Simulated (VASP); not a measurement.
VASP ran on this input.

KPOINTS:
```
Automatic mesh
0
Gamma
7 7 7
0 0 0
```

INCAR:
```
ISIF = 2   # forces and stress, cell fixed
EDIFF = 1E-6
NELM = 100
ENCUT = 400
LREAL = .FALSE.   # projection in real space or not
LASPH = .FALSE.   # aspherical one-centre terms
LWAVE = .FALSE.
LCHARG = .FALSE.
GGA = PE   # PBE
LMAXMIX = 4   # l cut-off of mixed one-centre charges
SIGMA = 0.05
ALGO = Normal
ISMEAR = 0
SYSTEM = SrSe
PREC = Accurate
```

**POSCAR**
```
SrSe
3.120
  0.0000000000   1.0000000000   1.0000000000
  1.0000000000   0.0000000000   1.0000000000
  1.0000000000   1.0000000000   0.0000000000
Sr Se
1 1
direct
  0.0000000000   0.0000000000   0.0000000000
  0.5000000000   0.5000000000   0.5000000000
```

POTCAR, in this order: Sr_sv Se (PBE.64 set). Program: vasp_std.

Q: Translate this PBE calculation to Quantum ESPRESSO's pw.x.

A: One equivalent input (not run):
```
&CONTROL
  calculation = 'scf'
  pseudo_dir = './pseudo'
  outdir = './out'
  tprnfor = .true.
  tstress = .true.
/
&SYSTEM
  ibrav = 0
  nat = 2
  ntyp = 2
  ecutwfc = 86
  occupations = 'smearing'
  smearing = 'gaussian'
  degauss = 0.003675
  input_dft = 'pbe'
/
&ELECTRONS
  conv_thr = 7.3e-08
  electron_maxstep = 100
/
ATOMIC_SPECIES
  Sr 87.620 Sr.upf
  Se 78.971 Se.upf
CELL_PARAMETERS angstrom
     0.0000000    3.1200000    3.1200000
     3.1200000    0.0000000    3.1200000
     3.1200000    3.1200000    0.0000000
ATOMIC_POSITIONS crystal
  Sr   0.0000000  0.0000000  0.0000000
  Se   0.5000000  0.5000000  0.5000000
K_POINTS automatic
  7 7 7 0 0 0
```
Limits of the translation: the potentials are each code's own (VASP's PAW set, PseudoDojo norm-conserving files in pw.x), so ENCUT and ecutwfc are chosen apart and not converted; conv_thr bounds pw.x's estimated SCF error, while EDIFF bounds the energy change between steps.

The compound is SrSe in the rock salt structure. The cell was not relaxed at this level. The run is one of a series of settings (LASPH = .FALSE. against the base run), some of them coarse on purpose.
